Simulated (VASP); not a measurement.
Here is the system:

```xyz
6
Lattice="-2.8636 2.8636 4.5397 2.8636 -2.8636 4.5397 2.8636 2.8636 -4.5397" Properties=species:S:1:pos:R:3 pbc="T T T"
In     0.0000     0.0000     0.0000
P      0.0000     2.8636     2.2699
S      3.9781     1.3304    -1.1890
S      1.3304     1.7491     1.1890
S     -1.1145     1.5332     3.3507
S      1.5332     1.1145     5.7287
```

All values below come from PBEsol GGA, VASP's PBE PAW potentials (set 64) (plane waves; VASP). Numerical set-up: 300 eV cut-off, 6×6×6 Γ-centred mesh, Fermi-Dirac smearing of 0.050 eV, potentials In_d P S.

At this cut-off the stress carries a Pulay error, which pulls relaxed volumes low.

Problem. Give the force on each atom (eV/Å).

Solution. 
```csv
atom,Fx,Fy,Fz
In1,0.000,0.000,0.000
P2,0.000,0.000,0.000
S3,0.082,0.124,0.072
S4,0.124,-0.082,-0.072
S5,-0.082,-0.124,0.072
S6,-0.124,0.082,-0.072
```

Problem. Give the stress tensor in GPa (positive for a compressed cell).

Solution. 
```
-0.51   0.00   0.00
 0.00  -0.51   0.00
 0.00   0.00  -0.86
```
The pressure is its mean diagonal, -0.63 GPa.

The structure comes from a computed database's InPS4 entry (I-4); how it stands against other phases isn't given here. The cell was not relaxed at this level.
